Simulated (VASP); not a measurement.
A convergence study with VASP on RuAl (CsCl type): one setting is varied, all else stays as given below, so the limit is that of these other settings.

```xyz
2
Lattice="2.9900 0.0000 0.0000 0.0000 2.9900 0.0000 0.0000 0.0000 2.9900" Properties=species:S:1:pos:R:3 pbc="T T T"
Al     1.4950     1.4950     1.4950
Ru     0.0000     0.0000     0.0000
```

Method: PBE GGA, VASP's PBE PAW potentials (set 64) (plane waves; VASP 6.6.1). The tightest run used: 550 eV cut-off, 22×22×22 Γ-centred mesh, first-order Methfessel-Paxton smearing of 0.10 eV, potentials Al Ru_pv.

Problem. The settings run are 1×1×1 mesh; 2×2×2 mesh; 3×3×3 mesh; 4×4×4 mesh; 5×5×5 mesh; 6×6×6 mesh; 7×7×7 mesh; 8×8×8 mesh; 9×9×9 mesh; 10×10×10 mesh; 11×11×11 mesh; 12×12×12 mesh; 13×13×13 mesh; 14×14×14 mesh; 15×15×15 mesh; 16×16×16 mesh; 17×17×17 mesh; 18×18×18 mesh; 19×19×19 mesh; 20×20×20 mesh; 21×21×21 mesh; 22×22×22 mesh. From which on does the stress (every component) stay within 0.1 GPa of the tightest run?

Solution. From 13×13×13 mesh on: it is off by 0.04 there and by no more than 0.1 in any finer run, while 12×12×12 mesh is off by just over 0.1 (0.10 when rounded) and so narrowly misses the limit, though the 9×9×9 to 11×11×11 meshes lie within it.
```
setting        E (eV/atom)  pressure (GPa)  irreducible k-points  difference judged (GPa)
-------------  -----------  --------------  --------------------  -----------------------
1×1×1 mesh         -6.0752           10.49                     1                     7.67
2×2×2 mesh         -6.7946           10.50                     4                     7.68
3×3×3 mesh         -6.9932            4.32                     4                     1.50
4×4×4 mesh         -7.2575            0.56                    10                     2.25
5×5×5 mesh         -7.0824            3.46                    10                     0.64
6×6×6 mesh         -7.1250            2.77                    20                     0.05
7×7×7 mesh         -7.1308            2.81                    20                     0.01
8×8×8 mesh         -7.1080            3.17                    35                     0.36
9×9×9 mesh         -7.1256            2.77                    35                     0.05
10×10×10 mesh      -7.1290            2.86                    56                     0.05
11×11×11 mesh      -7.1233            2.87                    56                     0.05
12×12×12 mesh      -7.1309            2.71                    84                     0.10
13×13×13 mesh      -7.1300            2.78                    84                     0.04
14×14×14 mesh      -7.1247            2.85                   120                     0.03
15×15×15 mesh      -7.1295            2.78                   120                     0.04
16×16×16 mesh      -7.1269            2.85                   165                     0.03
17×17×17 mesh      -7.1263            2.82                   165                     0.01
18×18×18 mesh      -7.1288            2.78                   220                     0.04
19×19×19 mesh      -7.1270            2.83                   220                     0.01
20×20×20 mesh      -7.1271            2.81                   286                     0.00
21×21×21 mesh      -7.1285            2.79                   286                     0.02
22×22×22 mesh      -7.1276            2.82                   364                     0.00
```

Left out are rungs that failed or repeat a setting and relaxations that didn't move; long series are thinned to 24 rows.

The compound is RuAl in the CsCl type structure. The cell was not relaxed at this level. The electron count is odd and the run is not spin-polarised, which forces a metal.
